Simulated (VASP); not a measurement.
Output of a VASP run:

**OSZICAR**
```
       N       E                     dE             d eps       ncg     rms          rms(c)
DAV:   1     0.123062031895E+03    0.12306E+03   -0.94538E+03  3120   0.147E+03
DAV:   2    -0.416765045547E+02   -0.16474E+03   -0.16062E+03  3320   0.420E+02
DAV:   3    -0.499505842535E+02   -0.82741E+01   -0.81270E+01  3650   0.920E+01
DAV:   4    -0.501111457554E+02   -0.16056E+00   -0.15661E+00  3605   0.121E+01
DAV:   5    -0.501127917531E+02   -0.16460E-02   -0.16459E-02  3600   0.127E+00    0.334E+01
DAV:   6    -0.285016853875E+02    0.21611E+02   -0.87352E+01  3963   0.112E+02    0.179E+01
DAV:   7    -0.261374112166E+02    0.23643E+01   -0.36086E+01  3858   0.718E+01    0.903E+00
DAV:   8    -0.259906654697E+02    0.14675E+00   -0.23373E+00  3292   0.197E+01    0.529E+00
DAV:   9    -0.257659540610E+02    0.22471E+00   -0.32803E-01  3238   0.904E+00    0.183E+00
DAV:  10    -0.257745137928E+02   -0.85597E-02   -0.34413E-02  3150   0.275E+00    0.381E-01
DAV:  11    -0.257721364768E+02    0.23773E-02   -0.79960E-03  3283   0.116E+00    0.157E-01
DAV:  12    -0.257706002794E+02    0.15362E-02   -0.50401E-03  3128   0.983E-01    0.328E-01
DAV:  13    -0.257727311311E+02   -0.21309E-02   -0.32172E-03  3141   0.785E-01    0.351E-02
DAV:  14    -0.257727963811E+02   -0.65250E-04   -0.36435E-04  3160   0.195E-01    0.478E-02
DAV:  15    -0.257727898936E+02    0.64874E-05   -0.20410E-05  3170   0.695E-02    0.412E-02
DAV:  16    -0.257727887406E+02    0.11531E-05   -0.28640E-07  3480   0.738E-03    0.398E-02
DAV:  17    -0.257727765878E+02    0.12153E-04   -0.20112E-05  3345   0.474E-02    0.101E-02
DAV:  18    -0.257727744866E+02    0.21013E-05   -0.16013E-06  3120   0.163E-02    0.210E-03
DAV:  19    -0.257727745789E+02   -0.92332E-07   -0.13285E-07  1755   0.499E-03
   1 F= -.25772775E+02 E0= -.25772768E+02  d E =-.184661E-04
```

### OUTCAR
```
------------------------ aborting loop because EDIFF is reached ----------------------------------------
  FORCE on cell =-STRESS in cart. coord.  units (eV):
  Direction    XX          YY          ZZ          XY          YZ          ZX
  --------------------------------------------------------------------------------------
  Total       -2.0453908     -2.0453908     -2.0453908     -0.0000000      0.0000000      0.0000000
  in kB     -179.0846098   -179.0846098   -179.0846098     -0.0000000      0.0000000      0.0000000
  external PRESSURE =    -179.0846098 kB  Pullay stress =       0.0000000 kB
  volume of cell :       18.30
      direct lattice vectors                 reciprocal lattice vectors
     0.000000000  2.091540141  2.091540141    -0.239058285  0.239058285  0.239058285
     2.091540141  0.000000000  2.091540141     0.239058285 -0.239058285  0.239058285
     2.091540141  2.091540141  0.000000000     0.239058285  0.239058285 -0.239058285
 POSITION                                       TOTAL-FORCE (eV/Angst)
 -----------------------------------------------------------------------------------
      0.00000      0.00000      0.00000         0.000000      0.000000      0.000000
      2.09154      2.09154      2.09154         0.000000      0.000000      0.000000
 -----------------------------------------------------------------------------------
    total drift:                                0.000000     -0.000000     -0.000000
  FREE ENERGIE OF THE ION-ELECTRON SYSTEM (eV)
  ---------------------------------------------------
  free  energy   TOTEN  =       -25.7727745789 eV

  energy  without entropy=      -25.7727561128  energy(sigma->0) =      -25.77276842
```
(Selected blocks of OUTCAR.)

POSCAR:
```
VN
1
    0.0000000000     2.0915401414     2.0915401414
    2.0915401414     0.0000000000     2.0915401414
    2.0915401414     2.0915401414     0.0000000000
V N
1 1
Direct
  0.0000000000   0.0000000000   0.0000000000
  0.5000000000   0.5000000000   0.5000000000
```

Write an INCAR and KPOINTS that could have produced this output.

One answer among several that fit: the input of the run itself, MS2 meta-GGA, plane waves, VASP's PBE PAW potentials (set 64).

**KPOINTS**
```
K-points
0
gamma
15 15 15
```

INCAR:
```
ISIF=2   ! forces and stress, cell fixed
PREC=Accurate
METAGGA=MS2
ISMEAR=1
LASPH=T   ! aspherical one-centre terms
SYSTEM=VN
ALGO=Normal   ! blocked Davidson
EDIFF=1E-7
ENCUT=520
LCHARG=F
LMAXMIX=4   ! l cut-off of mixed one-centre charges
LMIXTAU=T
SIGMA=0.1   ! width (eV)
LWAVE=F
LREAL=F   ! projection in real space or not
NELM=100
```

POTCAR, in this order: V_sv N (PBE.64 set). Program: vasp_std.

The compound is VN in the rock salt structure, which distorts at low temperature. This cell is one point of a volume scan, at 1.06 of the reference volume. The run is not spin-polarised, so no magnetic state was tried. VASP warned that the highest band is occupied, so more bands are needed.
